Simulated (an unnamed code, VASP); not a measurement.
# Cross-check of Y2CO2 between VASP and the unnamed code, part 3 of 3

One calculation is typed for both programs; each brings its own data sets. How far apart do they land? The cell is taken from a series of runs on this material, whose earlier steps may have relaxed, scaled, displaced or heated it; both programs get it as it stands.

VASP 6.6.1 and the unnamed code.

So far: The starting structure; VASP: zone-centre phonons, PBEsol.

### Step 3. The unnamed code: zone-centre phonons, PBEsol

Level of this step: the unnamed code beside VASP: Kohn-Sham DFT, plane waves, PBEsol (unnamed code).

The unnamed code runs on its PAW soft_1 files.

The same cell, functional, mesh and smearing now go to the unnamed code, which takes its cutoff from its data sets.

The input, input.yaml:

```yaml
crystal:
  lattice:
    - [3.4919716954, 0.0, 0.0]
    - [-1.7459858477, 3.0241361975, 0.0]
    - [0.0, 0.0, 33.7057879802]
  atoms:
    - { symbol: C, position: [0.0, 0.0, 0.2966849494] }
    - { symbol: "Y", position: [0.3333333333, 0.6666666667, 0.3485361879] }
    - { symbol: "Y", position: [0.6666666667, 0.3333333333, 0.2448337109] }
    - { symbol: O, position: [0.6666666667, 0.3333333333, 0.3706391467] }
    - { symbol: O, position: [0.3333333333, 0.6666666667, 0.2227307521] }
  periodic: [true, true, false]
kpoints:
  mp_grid: { grid: [12, 12, 1] }
hamiltonian:
  xc: pbesol
  pseudopotentials: { kind: paw, paw: { folder: soft_1 }, xc_functional: pbe }
scf:
  occupations: { method: methfessel_paxton, width: 0.2 }
output:
  eigenvalues: true
phonons:
  method: dfpt
  qmesh: [6, 6, 1]
  temperatures: { t_max: 1000, t_step: 50 }
  qpath:
    path:
      - [0.0, 0.0, 0.0]
      - [0.5, 0.0, 0.0]
      - [0.33333333, 0.33333333, 0.0]
      - [0.0, 0.0, 0.0]
    npoints: 10
```

The run is started by

```bash
$ dft run input.yaml --threads 4 --pin off --max-ram 16384MiB --backend cpu --events-out ev --progress --plain --runs-dir out
```

Numbers of over 12 decimals in the logs are rounded to 6 here.

The program printed:

```text
Warning: crystal.symmetry: narrowed to the stabiliser of the run's FFT grids — unitary ops 12 → 6. A phonons.method: dfpt run fills in the rows of the dynamical matrix that it does not solve by its symmetry operations, which is exact only for operations that map its FFT grids onto themselves: filled in by any other, the frequencies could depend on the order in which like atoms are typed, or, by more than the grids' own error, on where the crystal sits among the grids' points. Excluded: 6 operations. The run can therefore solve more perturbations, solve them on more k-points, or both, and cost more. [rest of the remark cut]
Engine: dft, aarch64-unknown-linux-gnu
Pseudopotentials: kind: paw
Pseudopotential: C, paw, valence charge 4, recommended cutoff 420 eV (normal), soft_1/C.paw
Pseudopotential: Y, paw, valence charge 11, recommended cutoff 420 eV (normal), soft_1/Y.paw
Pseudopotential: O, paw, valence charge 6, recommended cutoff 420 eV (normal), soft_1/O.paw
Functional definition: PBEsol
  exchange = pbesol_x
  correlation = pbesol_c
Crystal: 5 atoms, lattice volume = 355.940 Å³
Basis set: ecut = 420 eV, 6923 PW (Γ), exchange–correlation on 48×48×480 points (8 copies of the dense FFT grid, shifted against one another)
Bands: 24, of which v1, the nominal top of the filled ones, is band 19 counted from 1 (18 counted from 0)
Symmetry: 12 space group operations
k-points: 19 of 144 (irreducible under 6 space group operations, time reversal used)
Non-local potential: C, projectors of the file, l = 0: 2, l = 1: 2, l = 2: 1
Non-local potential: Y, projectors of the file, l = 0: 3, l = 1: 2, l = 2: 2, l = 3: 1
Non-local potential: O, projectors of the file, l = 0: 2, l = 1: 2, l = 2: 1
PAW form: soft (Blöchl's): semilocal exchange-correlation on the pseudo side does not see the compensation charge
PAW frozen core: C, regenerated for the run's functional, and the local potential with it (the file was generated under x = pbe(κ = 0.804, μ = 0.219515), c = pbe(β = 0.066725))
PAW frozen core: Y, regenerated for the run's functional, and the local potential with it (the file was generated under x = pbe(κ = 0.804, μ = 0.219515), c = pbe(β = 0.066725))
PAW frozen core: O, regenerated for the run's functional, and the local potential with it (the file was generated under x = pbe(κ = 0.804, μ = 0.219515), c = pbe(β = 0.066725))
PAW one-centre angular grid: C, 110 points (default); XC on 64 Gauss nodes
PAW one-centre angular grid: Y, 590 points (default); XC on 64 Gauss nodes
PAW one-centre angular grid: O, 110 points (default); XC on 64 Gauss nodes
Initial density: superposition of atomic densities (neutral atoms: chi_scale 0, normalization atom)
Initial wavefunctions: pseudopotential atomic-orbital guess
Functional: x = pbesol(κ = 0.804, μ = 0.123457), c = pbesol(β = 0.046)
[...]
SCF iter   3: F=—  HF=-8962.459950 eV  |F-HF|=—  |Δ(HF+E_count)|=    2.33e1  S|Δr|=    0.00e0  Δρ=1.64e-2  dr2=1.57e0  ethr=3.10e-3  ⟨swp⟩=6.4  Hψ=1866  notcnv=0
SCF iter   4: F=—  HF=-8962.102331 eV  |F-HF|=—  |Δ(HF+E_count)|=   3.58e-1  S|Δr|=    0.00e0  Δρ=3.58e-3  dr2=1.62e-1  ethr=3.10e-3  ⟨swp⟩=2.8  Hψ=878  notcnv=0  defer=3
SCF iter   5: F=—  HF=-8962.097801 eV  |F-HF|=—  |Δ(HF+E_count)|=   4.53e-3  S|Δr|=    0.00e0  Δρ=3.11e-3  dr2=8.42e-2  ethr=4.26e-4  ⟨swp⟩=2.5  Hψ=781  notcnv=0  defer=3
SCF iter   6: F=—  HF=-8962.089327 eV  |F-HF|=—  |Δ(HF+E_count)|=   8.47e-3  S|Δr|=    0.00e0  Δρ=1.83e-3  dr2=3.86e-2  ethr=2.22e-4  ⟨swp⟩=1.4  Hψ=490  notcnv=0  defer=3
SCF iter   7: F=—  HF=-8962.084635 eV  |F-HF|=—  |Δ(HF+E_count)|=   4.69e-3  S|Δr|=    0.00e0  Δρ=6.30e-4  dr2=4.91e-3  ethr=1.02e-4  ⟨swp⟩=2.3  Hψ=682  notcnv=0  defer=3
SCF iter   8: F=—  HF=-8962.083801 eV  |F-HF|=—  |Δ(HF+E_count)|=   8.35e-4  S|Δr|=    0.00e0  Δρ=4.55e-4  dr2=8.12e-4  ethr=1.29e-5  ⟨swp⟩=2.6  Hψ=870  notcnv=0  defer=3
SCF iter   9: F=—  HF=-8962.083703 eV  |F-HF|=—  |Δ(HF+E_count)|=   9.79e-5  S|Δr|=    0.00e0  Δρ=1.64e-4  dr2=2.17e-4  ethr=2.14e-6  ⟨swp⟩=2.5  Hψ=740  notcnv=0  defer=3
SCF iter  10: F=—  HF=-8962.083679 eV  |F-HF|=—  |Δ(HF+E_count)|=   2.34e-5  S|Δr|=    0.00e0  Δρ=2.45e-5  dr2=1.51e-6  ethr=5.71e-7  ⟨swp⟩=3.1  Hψ=827  notcnv=0  defer=3
SCF iter  11: F=—  HF=-8962.083680 eV  |F-HF|=—  |Δ(HF+E_count)|=   7.78e-7  S|Δr|=    0.00e0  Δρ=5.12e-6  dr2=6.58e-8  ethr=3.98e-9  ⟨swp⟩=3.5  Hψ=1069  notcnv=0  defer=3
SCF iter  12: F=—  HF=-8962.083680 eV  |F-HF|=—  |Δ(HF+E_count)|=   4.02e-8  S|Δr|=    0.00e0  Δρ=1.92e-6  dr2=1.09e-8  ethr=1.73e-10  ⟨swp⟩=2.9  Hψ=988  notcnv=0  defer=3
SCF iter  13: F=—  HF=-8962.083680 eV  |F-HF|=—  |Δ(HF+E_count)|=   1.91e-8  S|Δr|=    0.00e0  Δρ=4.47e-7  dr2=5.71e-10  ethr=2.86e-11  ⟨swp⟩=3.1  Hψ=1042  notcnv=0  defer=3
SCF iter  14: F=—  HF=-8962.083680 eV  |F-HF|=—  |Δ(HF+E_count)|=   6.87e-9  S|Δr|=    0.00e0  Δρ=9.76e-8  dr2=2.30e-11  ethr=1.50e-12  ⟨swp⟩=2.9  Hψ=989  notcnv=0  defer=3
SCF iter  15: F=-8962.083680 eV  HF=-8962.083680 eV  |F-HF|=8.55e-11  |Δ(HF+E_count)|=  4.49e-10  S|Δr|=    0.00e0  Δρ=1.72e-8  dr2=8.66e-13  ethr=1.00e-12  ⟨swp⟩=19.8  Hψ=4517  notcnv=0
SCF 1 converged in 15 iterations: F = -8962.083680 eV  dr2 = 8.66e-13
  greatest PAW one-centre occupation: 0.993 electrons in one spin orbital (limit 2), on the Y atom at site 2 (counted from 0), in its partial waves of l = 0
phonons: the bands overlap, so this run is a metal and interpolates without the dipole-dipole term. If the crystal is really an insulator or semiconductor, its LO-TO splitting is missing
NSCF: frozen V_eff on 19 k-points
NSCF: frozen V_eff on 43 k-points
DFPT response loops at q = (0, 0, 0) (fractional): preconditioner auto → none (partly filled bands, converged f_vac=0.757); β = 0.50; Broyden in place of MSR1
NSCF: frozen V_eff on 156 k-points
DFPT response loops at q = (0, 0.166667, 0) (fractional): mixed as the last ones told, above
NSCF: frozen V_eff on 156 k-points
DFPT response loops at q = (0, 0.333333, 0) (fractional): mixed as the last ones told, above
NSCF: frozen V_eff on 86 k-points
DFPT response loops at q = (0, -0.5, 0) (fractional): mixed as the last ones told, above
NSCF: frozen V_eff on 288 k-points
DFPT response loops at q = (0.166667, 0.166667, 0) (fractional): mixed as the last ones told, above
NSCF: frozen V_eff on 288 k-points
DFPT response loops at q = (0.166667, 0.333333, 0) (fractional): mixed as the last ones told, above
NSCF: frozen V_eff on 156 k-points
DFPT response loops at q = (0.333333, 0.333333, 0) (fractional): mixed as the last ones told, above
SCF converged after 15 iterations
Stability not checked: this state was not tested for a lower state beside it, because cold or Methfessel-Paxton smearing, or corrected tetrahedra, fill the levels in a way that the test cannot read (fill_not_monotonic; see scf.lower_state_search)
Free energy (F): -8962.083680 eV
Harris-Foulkes:  -8962.083680 eV  (|F-HF|=8.55e-11)
Internal energy: -8962.078210 eV  (E = F + TS)
E sigma→0 (E₀):  -8962.082313 eV
Entropy (-TS):   -0.005470 eV (-1.094 meV/atom)
Fermi energy:    -5.789699 eV
--- Per-component energies (eV) ---
  E_band       = -742.608801
  E_kinetic    = 1052.200704
  E_local      = -77921.840464  (includes V_loc(G=0)·N_el)
  E_nonlocal   = 184.886614
  E_hartree    = 38381.459161
  E_xc         = -543.431982
  E_vxc        = -650.072408  (∫ρ·V_xc dr)
  E_paw        = -5935.614150  (= ΣΔE_a)
  E_vpaw       = -170.703113  (= ΣTr[D̂ρ^β])
  E_aug_tail   = 0.001589  (compensation charges beyond the density's cutoff)
  E_ewald      = 35819.871095
  E_core_change = 0.389223  (= ΣΔE_core)
  E_smearing   = -0.005470  (= −TS)
  E_closure    = -0.000000  (closes the sum)
  Σ components = -8962.083680   (vs F -8962.083680, Δ=0.00e0)
--- Band table (eV; the first three rows and the last of 19) ---
  k-point 0: bands = [... 15 lower, -8.8249, -8.3261, -6.1012, -4.5944, -4.5944, -1.4208 (-1.4208°), -1.1046 (-1.1046°), -0.8096, ... 1 higher]
  k-point 1: bands = [... 15 lower, -8.6319, -8.2884, -5.9838, -4.9484, -4.7039, -1.4073 (-1.4073°), -1.0060 (-1.0060°), -0.7831, ... 1 higher]
  k-point 2: bands = [... 15 lower, -8.4458, -8.1778, -5.7844, -5.7072, -4.9549, -1.5335 (-1.5335°), -0.8247, -0.6534, ... 1 higher]
  k-point 18: bands = [... 15 lower, -7.9795, -7.9795, -6.5600, -6.5600, -6.5553, -1.7543, -0.8395, -0.2576, ... 1 higher]
  ° read free of the cell's end (the report's vacuum.weakly_bound_levels)
--- Phonons (Γ-DFPT): 10 representative perturbations + reference (Σ response iterations 55) ---
  ASR residual: 1.692e-5 → 0.000e0 eV/Å²; symmetrization residual: 3.188e-6 eV/Å²
  The last average, over the group as it would stand without the narrowing to the FFT grids, took up to 8.172e-7 eV/Å² of the zone centre's force constants
  ASR residual per site (eV/Å²): 1.69e-5 1.34e-5 1.20e-5 7.23e-6 8.57e-6
  Γ frequencies (cm⁻¹): 0.00 0.00 0.00 65.10 65.10 105.32 279.84 279.84 400.93 419.79 429.85 429.85 437.55 443.65 443.65
--- Phonons (arbitrary-q DFPT): 7 irreducible q on the 6×6×1 mesh ---
  q = [0.0000, 0.0000, 0.0000] (star 1, of the zone-centre solve; hermiticity 5.90e-7, symmetrization 2.00e-13, taken by the last average 7.57e-8): -0.00 0.00 0.00 65.10 65.10 105.32 279.84 279.84 400.93 419.79 429.85 429.85 437.55 443.65 443.65
  q = [0.0000, 0.1667, 0.0000] (star 6, 15 solved perturbations on 78 of 144 k-point pairs; hermiticity 7.99e-7, symmetrization 2.19e-10, taken by the last average 2.35e-7): 39.85 55.87 74.09 85.94 119.26 128.86 264.26 271.78 352.56 385.33 413.32 427.26 438.95 464.85 508.95
  q = [0.0000, 0.3333, 0.0000] (star 6, 15 solved perturbations on 78 of 144 k-point pairs; hermiticity 3.01e-7, symmetrization 7.11e-9, taken by the last average 7.31e-8): 33.75 77.89 101.63 119.81 172.18 192.30 214.46 242.83 356.39 373.06 388.14 423.66 429.20 505.84 529.38
  q = [0.0000, -0.5000, 0.0000] (star 3, 15 solved perturbations on 43 of 144 k-point pairs; hermiticity 2.45e-5, symmetrization 1.04e-5, taken by the last average 3.49e-7): 70.61 101.12 125.86 134.48 175.46 201.93 218.69 250.64 371.81 372.04 379.41 421.50 424.84 506.01 536.97
  q = [0.1667, 0.1667, 0.0000] (star 6, 10 solved perturbations in 1110 linear systems a pass and spin channel, the states on 144 of 144 k-point pairs; hermiticity 2.61e-7, symmetrization 2.73e-10, taken by the last average 4.86e-8): 48.63 65.19 113.11 125.19 156.04 175.42 240.48 246.41 349.03 374.26 392.99 429.28 435.07 494.77 526.52
  q = [0.1667, 0.3333, 0.0000] (star 12, 15 solved perturbations on 144 of 144 k-point pairs: no pair is spared here; hermiticity 1.61e-7, symmetrization 0.00e0, taken by the last average 3.77e-8): 55.48 90.53 147.90 155.92 166.52 184.46 209.38 237.26 367.06 369.50 383.88 431.25 432.84 509.24 525.23
  q = [0.3333, 0.3333, 0.0000] (star 2, 10 solved perturbations in 545 linear systems a pass and spin channel, the states on 78 of 144 k-point pairs; hermiticity 1.36e-5, symmetrization 4.59e-6, taken by the last average 8.64e-8): 39.74 39.74 133.85 133.85 193.96 202.91 202.91 204.93 366.57 366.57 394.21 439.70 440.09 511.05 511.05
  sum rule: each row above includes the acoustic sum rule's correction from the zone centre's row sums; it moved no ω² by more than (0.62 cm⁻¹)²
  mesh force constants: q→R imaginary residual 1.09e-18; ASR residual 1.692e-5 → 0.000e0 eV/Å²; symmetrization residual 1.421e-14 eV/Å²
  interpolated dispersion: 31 rows × 15 modes
  density of states and harmonic sums: on the 24×24×1 q-mesh, interpolated from the force constants of a 6×6×1 supercell (no non-analytic term)
  largest difference from the sums on the solved wave vectors: F 2.15e-2 eV, S 2.82e-5 and C_V 6.73e-6 eV/K
  zero-point energy: 0.259209 eV/cell   skipped modes (ω ≤ 0): 3   left out of the sums: 3.47e-4 of the cell's modes: C_V's classical limit lies that fraction below 3 k_B per atom; for a crystal, a wire or a layer, F and S can be off by more, and a phonons.interpolated_qmesh denser along its periods is the remedy for the sampling
```

The job ended after 24 min (4 threads of Arm Neoverse V2, shared host; peak memory 2.9 GiB).

Reading the cycles: dr2 is the Hartree energy of the density residual (eV), the measure of convergence; HF is the Harris–Foulkes estimate of the energy, which meets the free energy F at convergence.

### Step 4. Differences

Known differences besides the potentials themselves: the unnamed code cuts the interaction across the vacuum, VASP repeats the sheet without a dipole correction; VASP's run holds the zone centre alone; the cutoff is 420 eV in the unnamed code and 600 eV in VASP; the unnamed code makes its cores anew for this functional, VASP keeps those of its PBE data sets. Total energies have different zeros and are not compared.

Both answers:

| quantity | unnamed code | VASP | difference |
| --- | --- | --- | --- |
| optical mode 1 to 2 (cm⁻¹) | 65.1 | 64.7 | +0.58 % |
| optical mode 3 (cm⁻¹) | 105.3 | 104.9 | +0.38 % |
| optical mode 4 to 5 (cm⁻¹) | 279.8 | 280.3 | -0.15 % |
| optical mode 6 (cm⁻¹) | 400.9 | 403.2 | -0.57 % |
| optical mode 7 (cm⁻¹) | 419.8 | 420.5 | -0.17 % |
| optical mode 8 to 9 (cm⁻¹) | 429.9 | 433.9 | -0.94 % |
| optical mode 10 (cm⁻¹) | 437.6 | 436.3 | +0.30 % |
| optical mode 11 to 12 (cm⁻¹) | 443.6 | 448.1 | -0.99 % |

Modes are paired by rising frequency, not by their patterns, so a pair may set unlike modes beside each other; they are those without the splitting of longitudinal modes. Where the cell holds vacuum, a pressure given here is an average over it and none of the material.

### Step 5. Summary of results

```json
{
 "r.m.s. difference of the optical zone-centre modes, each program's sorted by frequency (zone-centre phonons, PBEsol)": "2.6 cm⁻¹",
 "difference in optical mode 11 to 12 (zone-centre phonons, PBEsol)": "-1.0 %"
}
```

The r.m.s. difference of the optical zone-centre modes, each program's sorted by frequency is 2.6 cm⁻¹ (zone-centre phonons, PBEsol). Among the rows given in per cent, the largest difference of the zone-centre phonons, PBEsol pair is in optical mode 11 to 12, -1.0 %. Such differences can come from data sets, numerical settings and the points named under the comparisons, not from the functional's error against experiment.

[Lines on the potential files, build, host, timing and source positions are cut from VASP's logs without a mark.]

[Logs are printed without paths, hosts, clocks, repeated set-up lines and the standing remarks that a program may print on its own settings, such as how far it seeks lower states.]

[Hosts, paths, dates, database ids (printed as entryN), source tags and the programs' standing remarks are cut or masked in the printed files.]

[VASP runs that did not converge can be left out without a line of their own.]
